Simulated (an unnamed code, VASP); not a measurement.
# Y2C: VASP beside the unnamed code, part 2 of 2

One calculation is typed for both programs; each brings its own data sets. How far apart do they land? The cell is taken from a series of runs on this material, whose earlier steps may have relaxed, scaled, displaced or heated it; both programs get it as it stands.

VASP 6.6.1 and the unnamed code.

So far: The starting structure; the unnamed code: zone-centre phonons, PBEsol.

## Step 3: VASP: zone-centre phonons, PBEsol

Level of this step: PBEsol; plane waves and PAW (C, Y_sv) (VASP).

The same cell, functional, mesh and smearing now go to VASP, with its own data sets.

Lines of VASP's logs that name or quote its potential files are left out.

Contents of INCAR:

```
SYSTEM = Y2C
PREC = Accurate
ENCUT = 600
EDIFF = 1E-08
NELM = 120
ISMEAR = 1
SIGMA = 0.15
LREAL = .FALSE.
ALGO = Normal
GGA = PS
NBANDS = 19
LASPH = .TRUE.
LORBIT = 11
LWAVE = .FALSE.
LCHARG = .FALSE.
ISIF = 2
IBRION = 8
GGA_COMPAT = .FALSE.
NELMDL = -8
KPAR = 2
```

Contents of POSCAR:

```
Y2C
1.0
    3.5014971090      0.0000000000      0.0000000000
   -1.7507485545      3.0323854477      0.0000000000
    0.0000000000      0.0000000000     28.6000000000
C Y
1 2
Direct
    0.0000000000      0.0000000000      0.3496503497
    0.3333333333      0.6666666667      0.3966000098
    0.6666666667      0.3333333333      0.3027006896
```

Contents of KPOINTS:

```
Automatic mesh
0
Gamma
18 18 1
0 0 0
```

The projector-augmented-wave data sets are C and Y_sv (PBE family, release 64).

On the command line:

```
$ mpirun -np 2 vasp_std
```

Numbers of over 12 decimals in the logs are rounded to 6 here.

What it wrote:

```text
[banner, memory and clock lines left out]
running    2 mpi-ranks, on    1 nodes
 distrk:  each k-point on    1 cores,    2 groups
 distr:  one band on    1 cores,    1 groups

 POSCAR found type information on POSCAR C Y
 POSCAR found :  2 types and       3 ions
|                                                                             |
|               ----> ADVICE to this user running VASP <----                  |
|                                                                             |
|     You enforced a specific xc type in the INCAR file but a different       |
|     [... a line on the potential file left out ...]
|     I HOPE YOU KNOW WHAT YOU ARE DOING!                                     |
|                                                                             |

 LDA part: xc-table for (Slater+PW92), standard interpolation
 POSCAR, INCAR and KPOINTS ok, starting setup
 FFT: planning ... GRIDC
 FFT: planning ... GRID_SOFT
 FFT: planning ... GRID
 WAVECAR not read
 entering main loop
       N       E                     dE             d eps       ncg     rms          rms(c)
DAV:   1     0.137593965089E+03    0.13759E+03   -0.12842E+04  1814   0.116E+03
DAV:   2    -0.112751014762E+02   -0.14887E+03   -0.14591E+03  1922   0.250E+02
DAV:   3    -0.299263838366E+02   -0.18651E+02   -0.18510E+02  2248   0.605E+01
DAV:   4    -0.312622689235E+02   -0.13359E+01   -0.13322E+01  2118   0.173E+01
DAV:   5    -0.312980967130E+02   -0.35828E-01   -0.35811E-01  2181   0.253E+00
DAV:   6    -0.312987225214E+02   -0.62581E-03   -0.62570E-03  2152   0.340E-01
DAV:   7    -0.312987390318E+02   -0.16510E-04   -0.16510E-04  2131   0.528E-02
DAV:   8    -0.312987394951E+02   -0.46324E-06   -0.46310E-06  2283   0.801E-03    0.453E+01
DAV:   9    -0.234743496730E+02    0.78244E+01   -0.51710E+01  1700   0.289E+01    0.318E+01
DAV:  10    -0.232151162276E+02    0.25923E+00   -0.42873E+00  1773   0.896E+00    0.980E+00
DAV:  11    -0.231611061641E+02    0.54010E-01   -0.76887E-01  2195   0.335E+00    0.215E+00
DAV:  12    -0.231579131432E+02    0.31930E-02   -0.16297E-01  1830   0.193E+00    0.658E-01
DAV:  13    -0.231567621788E+02    0.11510E-02   -0.19392E-02  1701   0.709E-01    0.380E-01
DAV:  14    -0.231579552225E+02   -0.11930E-02   -0.23005E-03  1973   0.370E-01    0.714E-02
[...]
DAV:  21    -0.231600715809E+02   -0.38974E-04   -0.62656E-06  1779   0.677E-03    0.401E-03
DAV:  22    -0.231600758903E+02   -0.43094E-05   -0.41532E-07  1873   0.228E-03    0.864E-04
DAV:  23    -0.231600854432E+02   -0.95529E-05   -0.68562E-07  1284   0.188E-03    0.836E-04
DAV:  24    -0.231600883498E+02   -0.29066E-05   -0.42897E-08  1561   0.750E-04    0.321E-04
DAV:  25    -0.231600930544E+02   -0.47047E-05   -0.16552E-07  1361   0.524E-04    0.278E-04
DAV:  26    -0.231600934786E+02   -0.42413E-06   -0.56864E-09  1454   0.252E-04    0.926E-05
DAV:  27    -0.231600937282E+02   -0.24963E-06   -0.57247E-09  1303   0.190E-04    0.727E-05
DAV:  28    -0.231600937292E+02   -0.97589E-09    0.10418E-09  1249   0.780E-05
   1 F= -.23160094E+02 E0= -.23161170E+02  d E =0.323008E-02
 Linear response reoptimize wavefunctions to high precision
DAV:   1    -0.231600937357E+02   -0.65506E-08    0.97141E-10  1179   0.637E-05
DAV:   2    -0.231600937357E+02   -0.12733E-10    0.15527E-09  1103   0.203E-05
DAV:   3    -0.231600937358E+02   -0.50932E-10    0.15684E-09   940   0.928E-06
 Linear response DOF=           4
 Linear response progress:
  Degree of freedom:   1/  4
       N       E                     dE             d eps       ncg     rms          rms(c)
RMM:   1    -0.123127011459E+00   -0.12313E+00   -0.24372E-02  7732   0.148E+00
RMM:   2    -0.116451125184E+00    0.66759E-02   -0.10038E-02  6938   0.339E-01    0.432E-01
RMM:   3    -0.116944282508E+00   -0.49316E-03   -0.17332E-03  6869   0.167E-01    0.235E-01
RMM:   4    -0.117846888732E+00   -0.90261E-03   -0.10061E-03  6508   0.134E-01    0.270E-02
RMM:   5    -0.117753237246E+00    0.93651E-04   -0.22090E-04  7539   0.438E-02    0.106E-02
RMM:   6    -0.117722725514E+00    0.30512E-04   -0.48464E-05  8120   0.172E-02    0.812E-03
RMM:   7    -0.117724639778E+00   -0.19143E-05   -0.67957E-06  8114   0.684E-03    0.413E-03
RMM:   8    -0.117731881549E+00   -0.72418E-05   -0.29169E-07  8143   0.375E-03    0.800E-04
RMM:   9    -0.117734728109E+00   -0.28466E-05   -0.10311E-06  8283   0.173E-03    0.724E-04
RMM:  10    -0.117736040650E+00   -0.13125E-05   -0.47217E-08  8629   0.901E-04    0.149E-04
RMM:  11    -0.117736112376E+00   -0.71726E-07   -0.84779E-07  8700   0.449E-04    0.903E-05
RMM:  12    -0.117735956870E+00    0.15551E-06   -0.17947E-07  8774   0.243E-04    0.132E-04
RMM:  13    -0.117736048449E+00   -0.91580E-07   -0.17585E-07  8742   0.136E-04    0.652E-05
RMM:  14    -0.117736114545E+00   -0.66096E-07   -0.10975E-07  8325   0.978E-05    0.244E-05
RMM:  15    -0.117736052810E+00    0.61734E-07   -0.10099E-07  8498   0.758E-05    0.152E-05
RMM:  16    -0.117736066059E+00   -0.13249E-07   -0.73819E-08  8630   0.620E-05    0.620E-06
RMM:  17    -0.117736071662E+00   -0.56026E-08   -0.69620E-08  8828   0.542E-05    0.193E-06
 first order change of Fermi-energy   0.88779E-02
 force on displaced ion       1 direction 1 :  -7.118   0.000   0.000
 Linear response progress:
  Degree of freedom:   2/  4
[...]
RMM:   1    -0.137716888173E+00   -0.13772E+00   -0.20470E-02  3196   0.148E+00
RMM:   2    -0.132047679535E+00    0.56692E-02   -0.10372E-02  2709   0.361E-01    0.721E-01
RMM:   3    -0.131849472495E+00    0.19821E-03   -0.28215E-03  2674   0.221E-01    0.315E-01
RMM:   4    -0.132603720705E+00   -0.75425E-03   -0.84354E-04  2866   0.114E-01    0.155E-01
RMM:   5    -0.132638293908E+00   -0.34573E-04   -0.13169E-04  3036   0.480E-02    0.496E-02
RMM:   6    -0.132691864110E+00   -0.53570E-04   -0.52743E-06  2945   0.307E-02    0.414E-02
RMM:   7    -0.132699353000E+00   -0.74889E-05    0.51917E-05  3036   0.140E-02    0.968E-03
RMM:   8    -0.132692715373E+00    0.66376E-05    0.49915E-05  3152   0.707E-03    0.803E-03
RMM:   9    -0.132703084035E+00   -0.10369E-04    0.34707E-05  3318   0.354E-03    0.212E-03
RMM:  10    -0.132706865029E+00   -0.37810E-05    0.30807E-05  3379   0.164E-03    0.845E-04
RMM:  11    -0.132707524341E+00   -0.65931E-06    0.16727E-05  3431   0.899E-04    0.399E-04
RMM:  12    -0.132708506497E+00   -0.98216E-06    0.11657E-05  3319   0.607E-04    0.832E-05
RMM:  13    -0.132708870467E+00   -0.36397E-06    0.63243E-06  3547   0.334E-04    0.554E-05
RMM:  14    -0.132708957892E+00   -0.87425E-07    0.43129E-06  3290   0.245E-04    0.313E-05
RMM:  15    -0.132709009421E+00   -0.51529E-07    0.26218E-06  3383   0.149E-04    0.227E-05
RMM:  16    -0.132709164837E+00   -0.15542E-06    0.16033E-06  3260   0.115E-04    0.246E-05
RMM:  17    -0.132709228372E+00   -0.63535E-07    0.10467E-06  3448   0.803E-05    0.653E-06
RMM:  18    -0.132709262933E+00   -0.34561E-07    0.67140E-07  3413   0.557E-05    0.598E-06
RMM:  19    -0.132709279249E+00   -0.16316E-07    0.47446E-07  3460   0.439E-05    0.242E-06
RMM:  20    -0.132709277566E+00    0.16826E-08    0.30071E-07  3332   0.373E-05    0.382E-06
RMM:  21    -0.132709289238E+00   -0.11672E-07    0.20027E-07  3237   0.334E-05    0.206E-06
RMM:  22    -0.132709293450E+00   -0.42122E-08    0.16119E-07  3196   0.321E-05    0.520E-07
RMM:  23    -0.132709299889E+00   -0.64390E-08    0.10641E-07  2912   0.296E-05    0.553E-07
RMM:  24    -0.132709302275E+00   -0.23863E-08    0.86681E-08  2637   0.287E-05    0.379E-07
 first order change of Fermi-energy   0.12336E-01
 force on displaced ion       1 direction 3 :  -0.000   0.000  -2.811
 Linear response progress:
  Degree of freedom:   3/  4
       N       E                     dE             d eps       ncg     rms          rms(c)
RMM:   1    -0.263877428777E+00   -0.26388E+00    0.38479E+00  7341   0.111E+01
RMM:   2    -0.247536471886E+00    0.16341E-01   -0.18657E-01 11288   0.209E+00    0.254E-01
RMM:   3    -0.249231565391E+00   -0.16951E-02   -0.16244E-02 13292   0.616E-01    0.182E-01
RMM:   4    -0.249764807105E+00   -0.53324E-03   -0.30618E-03 15710   0.235E-01    0.107E-01
RMM:   5    -0.249861811462E+00   -0.97004E-04   -0.46275E-04 15686   0.105E-01    0.172E-02
RMM:   6    -0.249809835405E+00    0.51976E-04   -0.13453E-04 16063   0.454E-02    0.140E-02
RMM:   7    -0.249777780995E+00    0.32054E-04   -0.79271E-05 16367   0.229E-02    0.103E-02
RMM:   8    -0.249708685923E+00    0.69095E-04   -0.13217E-04 15937   0.133E-02    0.217E-03
RMM:   9    -0.249717617169E+00   -0.89312E-05   -0.94727E-05 16389   0.762E-03    0.166E-03
RMM:  10    -0.249711310501E+00    0.63067E-05   -0.67233E-05 16285   0.473E-03    0.994E-04
RMM:  11    -0.249708173091E+00    0.31374E-05   -0.47657E-05 16345   0.308E-03    0.466E-04
RMM:  12    -0.249708247998E+00   -0.74907E-07   -0.30989E-05 16549   0.205E-03    0.291E-04
RMM:  13    -0.249708301843E+00   -0.53844E-07   -0.19301E-05 16072   0.146E-03    0.138E-04
RMM:  14    -0.249708074117E+00    0.22773E-06   -0.12114E-05 16199   0.110E-03    0.656E-05
RMM:  15    -0.249708551132E+00   -0.47701E-06   -0.78290E-06 15628   0.860E-04    0.167E-04
RMM:  16    -0.249708514724E+00    0.36408E-07   -0.52387E-06 16408   0.675E-04    0.239E-04
RMM:  17    -0.249708419464E+00    0.95260E-07   -0.34966E-06 15452   0.554E-04    0.192E-04
RMM:  18    -0.249708386892E+00    0.32572E-07   -0.21673E-06 16365   0.460E-04    0.203E-04
RMM:  19    -0.249708380530E+00    0.63621E-08   -0.14235E-06 16110   0.392E-04    0.216E-04
 first order change of Fermi-energy  -0.29837E-04
 force on displaced ion       2 direction 1 :  -4.756  -0.000  -0.002
 Linear response progress:
  Degree of freedom:   4/  4
       N       E                     dE             d eps       ncg     rms          rms(c)
RMM:   1    -0.389038192391E+00   -0.38904E+00    0.39882E+00  1650   0.113E+01
RMM:   2    -0.375741947369E+00    0.13296E-01   -0.18830E-01  2558   0.210E+00    0.552E-01
RMM:   3    -0.378094345582E+00   -0.23524E-02   -0.18536E-02  2773   0.677E-01    0.415E-01
RMM:   4    -0.378832915245E+00   -0.73857E-03   -0.42832E-03  3465   0.280E-01    0.310E-01
RMM:   5    -0.379272763880E+00   -0.43985E-03   -0.73488E-04  3417   0.129E-01    0.218E-01
RMM:   6    -0.379065369186E+00    0.20739E-03   -0.28487E-04  3510   0.728E-02    0.350E-02
RMM:   7    -0.379040492955E+00    0.24876E-04   -0.59458E-05  3503   0.332E-02    0.157E-02
RMM:   8    -0.378968449870E+00    0.72043E-04   -0.16986E-05  3576   0.165E-02    0.113E-02
RMM:   9    -0.378913192474E+00    0.55257E-04   -0.78158E-06  3595   0.908E-03    0.347E-03
RMM:  10    -0.378908883836E+00    0.43086E-05   -0.71816E-06  3654   0.484E-03    0.189E-03
RMM:  11    -0.378905667684E+00    0.32162E-05   -0.20550E-05  3681   0.301E-03    0.138E-03
RMM:  12    -0.378904336167E+00    0.13315E-05   -0.14614E-05  3633   0.209E-03    0.309E-04
RMM:  13    -0.378903370058E+00    0.96611E-06   -0.85508E-06  3636   0.148E-03    0.172E-04
RMM:  14    -0.378903173621E+00    0.19644E-06   -0.64716E-06  3624   0.113E-03    0.108E-04
RMM:  15    -0.378901622760E+00    0.15509E-05   -0.35572E-06  3535   0.984E-04    0.188E-04
RMM:  16    -0.378901982625E+00   -0.35986E-06   -0.24189E-06  3646   0.741E-04    0.138E-04
RMM:  17    -0.378901609136E+00    0.37349E-06   -0.14580E-06  3503   0.629E-04    0.424E-05
RMM:  18    -0.378901788561E+00   -0.17943E-06   -0.83120E-07  3607   0.535E-04    0.270E-05
RMM:  19    -0.378901570317E+00    0.21824E-06   -0.39809E-07  3522   0.463E-04    0.295E-05
RMM:  20    -0.378901645688E+00   -0.75371E-07   -0.28676E-07  3476   0.414E-04    0.197E-05
RMM:  21    -0.378901643637E+00    0.20510E-08   -0.80043E-08  3499   0.367E-04    0.295E-05
 first order change of Fermi-energy   0.11342E+00
 force on displaced ion       2 direction 3 :   0.000   0.000  -7.988
 Linear response finished
```

From OUTCAR (step 3):

```text
ion  position               nearest neighbor table
   1  0.000  0.000  0.350-   2 2.43   3 2.43   3 2.43   2 2.43   3 2.43   2 2.43
   2  0.333  0.667  0.397-   1 2.43   1 2.43   1 2.43   3 3.36   3 3.36   3 3.36
   3  0.667  0.333  0.303-   1 2.43   1 2.43   1 2.43   2 3.36   2 3.36   2 3.36

  LATTYP: Found a hexagonal cell.
 ALAT       =     3.5014971090
 C/A-ratio  =     8.1679347747

 Subroutine GETGRP returns: Found 12 space group operations
 (whereof  6 operations were pure point group operations)

The static configuration has the point symmetry C_3v.
 The point group associated with its full space group is D_3d.

 Found     37 irreducible k-points:

   k-points           NKPTS =     37   k-points in BZ     NKDIM =     37   number of bands    NBANDS=     19

   dimension x,y,z NGX =    28 NGY =   28 NGZ =  240
   dimension x,y,z NGXF=    56 NGYF=   56 NGZF=  480

   ENCUT  =  600.0 eV  44.10 Ry    6.64 a.u.   6.99  6.99 57.12*2*pi/ulx,y,z

   NELECT =      26.0000    total number of electrons

 k-points in reciprocal lattice and weights: Automatic mesh
   0.00000000  0.00000000  0.00000000       0.003
   0.05555556 -0.00000000  0.00000000       0.019
   0.11111111 -0.00000000  0.00000000       0.019
   0.16666667 -0.00000000  0.00000000       0.019
   0.22222222  0.00000000  0.00000000       0.019
   0.27777778  0.00000000  0.00000000       0.019
   0.33333333 -0.00000000  0.00000000       0.019
   0.38888889  0.00000000  0.00000000       0.019
   0.44444444  0.00000000  0.00000000       0.019
[...]
0.33333333  0.27777778  0.00000000       0.037
   0.33333333  0.33333333  0.00000000       0.006

 average (electrostatic) potential at core
       1 -55.7889       2 -42.0435       3 -42.0435

  Total       -0.0481910     -0.0481910     -0.0236035      0.0000000      0.0000000      0.0000000
  in kB       -0.2542567     -0.2542567     -0.1245324      0.0000000      0.0000000      0.0000000
  external PRESSURE =      -0.2110153 kB  Pullay stress =       0.0000000 kB

  energy-cutoff  :      600.00
  volume of cell :      303.67
      direct lattice vectors                 reciprocal lattice vectors
     3.501497109  0.000000000  0.000000000     0.285592125  0.164886690  0.000000000
    -1.750748555  3.032385448  0.000000000     0.000000000  0.329773380  0.000000000
     0.000000000  0.000000000 28.600000000     0.000000000  0.000000000  0.034965035

 POSITION                                       TOTAL-FORCE (eV/Angst)
 -----------------------------------------------------------------------------------
      0.00000      0.00000     10.00000        -0.000000      0.000000      0.000000
     -0.00000      2.02159     11.34276        -0.000000      0.000000     -0.002343
      1.75075      1.01080      8.65724         0.000000     -0.000000      0.002343
 -----------------------------------------------------------------------------------
    total drift:                               -0.000000     -0.000000     -0.000007

 Eigenvectors and eigenvalues of the dynamical matrix
 ----------------------------------------------------

   1 f  =   12.434402 THz    78.127654 2PiTHz  414.767019 cm-1    51.424533 meV
             X         Y         Z           dx          dy          dz
      0.000000  0.000000 10.000000     0.000012   -0.967885   -0.000000
     -0.000000  2.021590 11.342760    -0.000002    0.177763   -0.000000
      1.750749  1.010795  8.657240    -0.000002    0.177763    0.000000

   2 f  =   12.434402 THz    78.127654 2PiTHz  414.767019 cm-1    51.424533 meV
             X         Y         Z           dx          dy          dz
      0.000000  0.000000 10.000000    -0.967885   -0.000012    0.000000
     -0.000000  2.021590 11.342760     0.177763    0.000002   -0.000000
      1.750749  1.010795  8.657240     0.177763    0.000002   -0.000000

   3 f  =    7.820772 THz    49.139359 2PiTHz  260.872870 cm-1    32.344099 meV
             X         Y         Z           dx          dy          dz
      0.000000  0.000000 10.000000    -0.000000   -0.000000   -0.967092
     -0.000000  2.021590 11.342760     0.000000    0.000000    0.179906
      1.750749  1.010795  8.657240    -0.000000   -0.000000    0.179906

   4 f  =    6.321191 THz    39.717214 2PiTHz  210.852234 cm-1    26.142333 meV
             X         Y         Z           dx          dy          dz
      0.000000  0.000000 10.000000    -0.000000   -0.000000   -0.000000
     -0.000000  2.021590 11.342760     0.000000    0.000000    0.707107
      1.750749  1.010795  8.657240    -0.000000   -0.000000   -0.707107

   5 f  =    4.046962 THz    25.427814 2PiTHz  134.992132 cm-1    16.736884 meV
             X         Y         Z           dx          dy          dz
      0.000000  0.000000 10.000000    -0.000000   -0.000000   -0.000000
     -0.000000  2.021590 11.342760     0.000020   -0.707107   -0.000000
      1.750749  1.010795  8.657240    -0.000020    0.707107   -0.000000

   6 f  =    4.046962 THz    25.427814 2PiTHz  134.992132 cm-1    16.736884 meV
             X         Y         Z           dx          dy          dz
      0.000000  0.000000 10.000000    -0.000000   -0.000000   -0.000000
     -0.000000  2.021590 11.342760    -0.707107   -0.000020    0.000000
      1.750749  1.010795  8.657240     0.707107    0.000020   -0.000000

   7 f/i=    0.001929 THz     0.012119 2PiTHz    0.064340 cm-1     0.007977 meV
             X         Y         Z           dx          dy          dz
      0.000000  0.000000 10.000000    -0.215322    0.129752   -0.000000
     -0.000000  2.021590 11.342760    -0.586194    0.353239   -0.000000
      1.750749  1.010795  8.657240    -0.586194    0.353239   -0.000000

   8 f/i=    0.001929 THz     0.012119 2PiTHz    0.064340 cm-1     0.007977 meV
             X         Y         Z           dx          dy          dz
      0.000000  0.000000 10.000000     0.129752    0.215322   -0.000000
     -0.000000  2.021590 11.342760     0.353239    0.586194   -0.000000
      1.750749  1.010795  8.657240     0.353239    0.586194   -0.000000

   9 f/i=    0.023291 THz     0.146344 2PiTHz    0.776919 cm-1     0.096326 meV
             X         Y         Z           dx          dy          dz
      0.000000  0.000000 10.000000     0.000000    0.000000    0.254426
     -0.000000  2.021590 11.342760     0.000000    0.000000    0.683837
      1.750749  1.010795  8.657240     0.000000    0.000000    0.683837

 ELASTIC MODULI CONTR FROM IONIC RELAXATION (kBar)
 Direction    XX          YY          ZZ          XY          YZ          ZX
 --------------------------------------------------------------------------------
 XX         -35.9257    -35.6429    -99.5057     -0.0000      4.3171      0.0000
 YY         -35.6429    -35.9257    -99.5057      0.0000     -4.3171     -0.0000
 ZZ         -99.5057    -99.5057   -276.6965      0.0000      0.0000     -0.0000
 XY          -0.0000      0.0000      0.0000     -0.1414      0.0000      3.5889
 YZ           4.3171     -4.3171      0.0000      0.0000   -131.7653     -0.0000
 ZX           0.0000     -0.0000     -0.0000      3.5889     -0.0000    -91.0637
 --------------------------------------------------------------------------------
```

## Step 4: Comparison

Known differences besides the potentials themselves: the unnamed code cuts the interaction across the vacuum, VASP repeats the sheet without a dipole correction; the cutoff is 420 eV in the unnamed code and 600 eV in VASP; the unnamed code makes its cores anew for this functional, VASP keeps those of its PBE data sets. Total energies have different zeros and are not compared.

The two programs side by side:

```
                  quantity  unnamed  VASP  difference
optical mode 1 to 2 (cm⁻¹)   135.0  135.0     +0.04 %
     optical mode 3 (cm⁻¹)   211.5  210.9     +0.29 %
     optical mode 4 (cm⁻¹)   261.9  260.9     +0.40 %
optical mode 5 to 6 (cm⁻¹)   414.9  414.8     +0.03 %
```

Modes are paired by rising frequency, not by their patterns, so a pair may set unlike modes beside each other; they are those without the splitting of longitudinal modes. Where the cell holds vacuum, a pressure given here is an average over it and none of the material.

## Step 5: Summary of results

- r.m.s. difference of the optical zone-centre modes, each program's sorted by frequency (zone-centre phonons, PBEsol): 0.50 cm⁻¹

In words: The r.m.s. difference of the optical zone-centre modes, each program's sorted by frequency is 0.50 cm⁻¹ (zone-centre phonons, PBEsol). Such differences can come from data sets, numerical settings and the points named under the comparisons, not from the functional's error against experiment.

[Lines on the potential files, build, host, timing and source positions are cut from VASP's logs without a mark.]

[Logs are printed without paths, hosts, clocks, repeated set-up lines and the standing remarks that a program may print on its own settings, such as how far it seeks lower states.]

[Hosts, paths, dates, database ids (printed as entryN), source tags and the programs' standing remarks are cut or masked in the printed files.]

[VASP runs that did not converge can be left out without a line of their own.]
